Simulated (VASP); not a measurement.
## VASP 6.6.1 run: LaP

INCAR

```
ISMEAR = 0
ALGO = Normal
LASPH = .TRUE.
ENCUT = 520
LREAL = .FALSE.
LWAVE = .FALSE.
LCHARG = .FALSE.
SIGMA = 0.01
NBANDS = 15
ISIF = 2
NELM = 80
NSW = 0
EDIFF = 0.0001
GGA = PE
PREC = Accurate
IBRION = -1
```

KPOINTS

```
KPOINTS created by Atomic Simulation Environment
0
Gamma
6 6 6
0 0 0
```

POSCAR

```
La P
 1.0000000000000000
     0.0000000000000000    3.3164089843811748    3.3164089843811748
     3.3164089843811748    0.0000000000000000    3.3164089843811748
     3.3164089843811748    3.3164089843811748    0.0000000000000000
 La  P
   1   1
Cartesian
  0.0000000000000000 -0.0000000000000000  0.0000000000000000
  1.6582044921905879  1.6582044921905879  1.6582044921905879
```

The recommended PBE PAW datasets give the neutral cell 16 valence electrons.

Command

```
mpirun -np 1 vasp_std
```

OSZICAR

```
N       E                     dE             d eps       ncg     rms          rms(c)
DAV:   1     0.140007528492E+03    0.14001E+03   -0.56902E+03   480   0.127E+03
DAV:   2     0.248658632995E+01   -0.13752E+03   -0.12597E+03   630   0.192E+02
DAV:   3    -0.126243731998E+02   -0.15111E+02   -0.14863E+02   654   0.105E+02
DAV:   4    -0.134213061391E+02   -0.79693E+00   -0.79484E+00   944   0.182E+01
DAV:   5    -0.134416619277E+02   -0.20356E-01   -0.20353E-01   626   0.294E+00    0.468E+00
DAV:   6    -0.125617338336E+02    0.87993E+00   -0.30724E+00   832   0.719E+00    0.319E+00
DAV:   7    -0.125140665050E+02    0.47667E-01   -0.31476E-01   841   0.298E+00    0.160E+00
DAV:   8    -0.125258022543E+02   -0.11736E-01   -0.84288E-02   833   0.275E+00    0.380E-01
DAV:   9    -0.125269739049E+02   -0.11717E-02   -0.15444E-02   937   0.106E+00    0.224E-01
DAV:  10    -0.125277924472E+02   -0.81854E-03   -0.18500E-03   826   0.450E-01    0.974E-02
DAV:  11    -0.125279277420E+02   -0.13529E-03   -0.12093E-03   874   0.305E-01    0.378E-02
DAV:  12    -0.125279380521E+02   -0.10310E-04   -0.11527E-04   587   0.119E-01
   1 F= -.12527938E+02 E0= -.12527938E+02  d E =-.843462E-14
```

From OUTCAR

```
k-points           NKPTS =     16   k-points in BZ     NKDIM =     16   number of bands    NBANDS=     15

   NELECT =      16.0000    total number of electrons

   dimension x,y,z NGX =    36 NGY =   36 NGZ =   36
   dimension x,y,z NGXF=    72 NGYF=   72 NGZF=   72

  energy-cutoff  :      520.00
  volume of cell :       72.95
      direct lattice vectors                 reciprocal lattice vectors
     0.000000000  3.316408984  3.316408984    -0.150765482  0.150765482  0.150765482
     3.316408984  0.000000000  3.316408984     0.150765482 -0.150765482  0.150765482
     3.316408984  3.316408984  0.000000000     0.150765482  0.150765482 -0.150765482

 k-points in reciprocal lattice and weights: KPOINTS created by Atomic Simulation Env
   0.00000000  0.00000000  0.00000000       0.005
   0.16666667  0.00000000  0.00000000       0.037
   0.33333333  0.00000000  0.00000000       0.037
   0.50000000  0.00000000  0.00000000       0.019
   0.16666667  0.16666667  0.00000000       0.028
   0.33333333  0.16666667  0.00000000       0.111
   0.50000000  0.16666667  0.00000000       0.111
  -0.33333333  0.16666667  0.00000000       0.111
   ...

 E-fermi :   3.7790

 k-point     1 :       0.0000    0.0000    0.0000
  band No.  band energies     occupation
      1     -28.1299      2.00000
      2     -11.7939      2.00000
      3     -11.7939      2.00000
      4     -11.7939      2.00000
      5      -4.6396      2.00000
      6       2.5174      2.00000
      7       2.5174      2.00000
      8       2.5174      2.00000
      9       5.5004      0.00000
     10       6.5818      0.00000
     11       6.5818      0.00000
     12       6.5818      0.00000
     13       6.7631      0.00000
     14       6.7631      0.00000
     15       6.7632      0.00000

 k-point     2 :       0.1667    0.0000    0.0000
  band No.  band energies     occupation
      1     -28.1263      2.00000
      2     -11.8731      2.00000
      3     -11.8031      2.00000
      4     -11.8031      2.00000
      5      -4.4881      2.00000
      6       2.3715      2.00000
      7       2.6286      2.00000
      8       2.6286      2.00000
      9       5.9056      0.00000
     10       6.4271      0.00000
     11       6.4271      0.00000
     12       6.5595      0.00000
     13       6.6954      0.00000
     14       6.6954      0.00000
     15       6.7647      0.00000

 k-point     3 :       0.3333    0.0000    0.0000
  band No.  band energies     occupation
      1     -28.1190      2.00000
      2     -12.0234      2.00000
      3     -11.8212      2.00000
      4     -11.8212      2.00000
      5      -4.2122      2.00000
      6       2.4282      2.00000
      7       2.8256      2.00000
      8       2.8256      2.00000
      9       6.1998      0.00000
     10       6.3641      0.00000
     11       6.3641      0.00000
     12       6.5155      0.00000
     13       6.7006      0.00000
     14       6.7006      0.00000
     15       6.7680      0.00000

 ...

  Total       -0.1003472     -0.1003472     -0.1003472     -0.0000000     -0.0000000     -0.0000000
  in kB       -2.2038483     -2.2038483     -2.2038483     -0.0000000     -0.0000000     -0.0000000
  external PRESSURE =      -2.2038483 kB  Pullay stress =       0.0000000 kB

 POSITION                                       TOTAL-FORCE (eV/Angst)
 -----------------------------------------------------------------------------------
      0.00000      0.00000      0.00000        -0.000000     -0.000000     -0.000000
      1.65820      1.65820      1.65820         0.000000      0.000000      0.000000
 -----------------------------------------------------------------------------------
    total drift:                               -0.000000     -0.000000     -0.000000

  FREE ENERGIE OF THE ION-ELECTRON SYSTEM (eV)
  ---------------------------------------------------
  free  energy   TOTEN  =       -12.5279380521 eV

  energy  without entropy=      -12.5279380521  energy(sigma->0) =      -12.52793805
```

It converged. Results: gap between bands v and c on the k mesh 1.55 eV; least direct gap on the k mesh 1.55 eV; pressure -0.2 GPa. Band v is the last that the valence electrons fill when counted band by band, and c is the next.

On sound settings r²SCAN gives a gap of 1.77 eV on its mesh and a pressure of -0.1 GPa for the intended cell.

The run took about 20 s on one core of a shared host (Intel Xeon Platinum 8488C) and held 0.19 GiB at most.
